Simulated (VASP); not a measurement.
Input for VASP

### POSCAR
```
GaN
1
    1.6269000000    -2.8178730000     0.0000000000
    1.6269000000     2.8178730000     0.0000000000
    0.0000000000     0.0000000000     5.2938000000
Ga N
2 2
Direct
  0.6666670000   0.3333330000   0.5000000000
  0.3333330000   0.6666670000   0.0000000000
  0.6666670000   0.3333330000   0.8770000000
  0.3333330000   0.6666670000   0.3770000000
```

INCAR:
```
SYSTEM = GaN
PREC = Accurate
ENCUT = 520
EDIFF = 1E-6
NELM = 100
ALGO = Normal
LREAL = .FALSE.
LASPH = .TRUE.
ISMEAR = 0
SIGMA = 0.05
GGA = PE
LMAXMIX = 4
LWAVE = .FALSE.
LCHARG = .FALSE.
ISIF = 2
```

KPOINTS:
```
Automatic mesh
0
Monkhorst-Pack
6 5 1
0 0 0
```

POTCAR, in this order: Ga_d N (PBE.64 set). Program: vasp_std.

The resulting files:

**standard output**
```
 POSCAR found type information on POSCAR GaN
 POSCAR found :  2 types and       4 ions
 Reading from existing POTCAR
 Reading from existing POTCAR
 LDA part: xc-table for (Slater+PW92), standard interpolation

 -----------------------------------------------------------------------------
|                                                                             |
|           W    W    AA    RRRRR   N    N  II  N    N   GGGG   !!!           |
|           W    W   A  A   R    R  NN   N  II  NN   N  G    G  !!!           |
|           W    W  A    A  R    R  N N  N  II  N N  N  G       !!!           |
|           W WW W  AAAAAA  RRRRR   N  N N  II  N  N N  G  GGG   !            |
|           WW  WW  A    A  R   R   N   NN  II  N   NN  G    G                |
|           W    W  A    A  R    R  N    N  II  N    N   GGGG   !!!           |
|                                                                             |
|     Your reciprocal lattice and k-lattice belong to different lattice       |
|     classes:                                                                |
|                                                                             |
|        The reciprocal lattice is hexagonal,                                 |
|        whereas your k-lattice is simple monoclinic.                         |
|                                                                             |
|     Results are often still useful ...                                      |
|                                                                             |
 -----------------------------------------------------------------------------

 POSCAR, INCAR and KPOINTS ok, starting setup
 WAVECAR not read
 entering main loop
       N       E                     dE             d eps       ncg     rms          rms(c)
DAV:   1     0.282712410802E+03    0.28271E+03   -0.18639E+04   690   0.299E+03
DAV:   2     0.874008224479E+01   -0.27397E+03   -0.26436E+03   722   0.534E+02
DAV:   3    -0.268823810571E+02   -0.35622E+02   -0.34804E+02   792   0.155E+02
DAV:   4    -0.283541226601E+02   -0.14717E+01   -0.14665E+01   900   0.343E+01
DAV:   5    -0.283799105498E+02   -0.25788E-01   -0.25776E-01   756   0.388E+00    0.105E+01
DAV:   6    -0.245944248362E+02    0.37855E+01   -0.14763E+01  1178   0.538E+01    0.310E+00
DAV:   7    -0.246970369381E+02   -0.10261E+00   -0.15081E+00   702   0.109E+01    0.262E+00
DAV:   8    -0.246958215518E+02    0.12154E-02   -0.27929E-01  1130   0.718E+00    0.902E-01
DAV:   9    -0.246742192721E+02    0.21602E-01   -0.10012E-01  1164   0.513E+00    0.378E-01
DAV:  10    -0.246751406423E+02   -0.92137E-03   -0.60388E-03   744   0.691E-01    0.825E-02
DAV:  11    -0.246750252992E+02    0.11534E-03   -0.18635E-03  1018   0.763E-01    0.603E-02
DAV:  12    -0.246750379951E+02   -0.12696E-04   -0.17301E-04   696   0.996E-02    0.575E-02
DAV:  13    -0.246750268652E+02    0.11130E-04   -0.22591E-05  1080   0.484E-02    0.326E-02
DAV:  14    -0.246750263668E+02    0.49839E-06   -0.77451E-05  1024   0.117E-01    0.273E-02
DAV:  15    -0.246750261020E+02    0.26477E-06   -0.13015E-05   714   0.293E-02    0.215E-02
DAV:  16    -0.246750257053E+02    0.39674E-06   -0.53305E-07   348   0.585E-03
   1 F= -.24675026E+02 E0= -.24675026E+02  d E =-.500594E-13
```

### OUTCAR
```
------------------------ aborting loop because EDIFF is reached ----------------------------------------
  FORCE on cell =-STRESS in cart. coord.  units (eV):
  Direction    XX          YY          ZZ          XY          YZ          ZX
  --------------------------------------------------------------------------------------
  Total       -0.4937748     -0.4937747     -4.2318310      0.0000000      0.0000000      0.0000000
  in kB      -16.2989534    -16.2989481   -139.6879983      0.0000000      0.0000000      0.0000000
  external PRESSURE =     -57.4286333 kB  Pullay stress =       0.0000000 kB
  volume of cell :       48.54
      direct lattice vectors                 reciprocal lattice vectors
     1.626900000 -2.817873000  0.000000000     0.307332965 -0.177438799  0.000000000
     1.626900000  2.817873000  0.000000000     0.307332965  0.177438799  0.000000000
     0.000000000  0.000000000  5.293800000     0.000000000  0.000000000  0.188900223
  FREE ENERGIE OF THE ION-ELECTRON SYSTEM (eV)
  ---------------------------------------------------
  free  energy   TOTEN  =       -24.6750257053 eV

  energy  without entropy=      -24.6750257053  energy(sigma->0) =      -24.67502571
```
(Selected blocks of OUTCAR.)

Read the log: what went wrong, and how is it fixed?

The cause: the mesh has unequal divisions along equivalent axes and breaks the lattice's symmetry. It also has only one division along c, where the sound mesh has three, and it misses Γ, where both band edges lie, so the gap read off its points is too wide. The run ends without an error. Against the sound run, the energy per atom (σ→0) drops by 0.094 eV/atom; the pressure falls by 0.76 GPa; the band gap rises by 0.71 eV. To mend it, correct KPOINTS.
KPOINTS:
```
Automatic mesh
0
Gamma
6 6 3
0 0 0
```
The mended run (PBE GGA, plane waves, VASP's PBE PAW potentials (set 64)) converges, and its OSZICAR ends with
```
   1 F= -.24297097E+02 E0= -.24297097E+02  d E =-.203818E-13
```

The compound is GaN in the wurtzite structure. The cell was not relaxed at this level.
